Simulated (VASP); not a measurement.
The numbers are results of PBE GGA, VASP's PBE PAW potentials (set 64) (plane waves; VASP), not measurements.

VASP input:

INCAR:
```
# general
SYSTEM=CaO(110) slab
PREC  =Normal
ENCUT =450
LREAL =Auto
LASPH =.TRUE.

# electronic loop
EDIFF =1E-6
NELM  =100
NELMIN=4
ALGO  =Normal

# smearing
ISMEAR=0
SIGMA =0.05

# functional
GGA   =PE

# output
LWAVE =.FALSE.
LCHARG=.FALSE.
LORBIT=11
LVHAR =.TRUE.

# other
LDIPOL=.TRUE.
IDIPOL=3
DIPOL =0.5 0.5 0.5
```

**KPOINTS**
```
Automatic mesh
0
Gamma
6 4 1
0 0 0
```

### POSCAR
```
CaO(110) slab
1.0
  3.4218915410   0.0000000000   0.0000000000
  0.0000000000   4.8392848820   0.0000000000
  0.0000000000   0.0000000000  32.2007806884
Ca O
10 10
Cart
  0.0000000000   0.0000000000   8.4914597070
  1.7109457705   2.4196424410  10.0155692354
  0.0000000000   0.0000000000  11.8371124290
  1.7109457705   2.4196424410  13.5103181892
  0.0000000000   0.0000000000  15.2522811913
  1.7109457705   2.4196424410  16.9484994971
  0.0000000000   0.0000000000  18.6904624992
  1.7109457705   2.4196424410  20.3636682594
  0.0000000000   0.0000000000  22.1852114530
  1.7109457705   2.4196424410  23.7093209814
  1.7109457705   0.0000000000   9.9996424974
  0.0000000000   2.4196424410   8.5196688917
  1.7109457705   0.0000000000  13.5003495778
  0.0000000000   2.4196424410  11.8511755596
  1.7109457705   0.0000000000  16.9423011881
  0.0000000000   2.4196424410  15.2584795003
  1.7109457705   0.0000000000  20.3496051288
  0.0000000000   2.4196424410  18.7004311106
  1.7109457705   0.0000000000  23.6811117967
  0.0000000000   2.4196424410  22.2011381910
```

POTCAR, in this order: Ca_sv O (PBE.64 set). Program: vasp_std. Read from the step before: WAVECAR.

Problem. What does the run give for the energy per atom (σ→0), band gap (on the k-mesh)?

Solution. 
```yaml
energy per atom (σ→0): -6.254 eV/atom
band gap (on the k-mesh): 2.23 eV
```

### OSZICAR
```
       N       E                     dE             d eps       ncg     rms          rms(c)
DAV:   1    -0.125074747448E+03   -0.12507E+03   -0.13965E-05  2728   0.299E-02    0.443E-03
DAV:   2    -0.125074747650E+03   -0.20236E-06   -0.12998E-05  2712   0.130E-02    0.308E-03
DAV:   3    -0.125074747404E+03    0.24646E-06   -0.89130E-07  1608   0.530E-03    0.191E-03
DAV:   4    -0.125074747217E+03    0.18656E-06   -0.10514E-06  1672   0.611E-03
   1 F= -.12507475E+03 E0= -.12507475E+03  d E =-.269536E-12
```

The cell is a thin slab with vacuum, built from CaO (rock salt): (110) face.
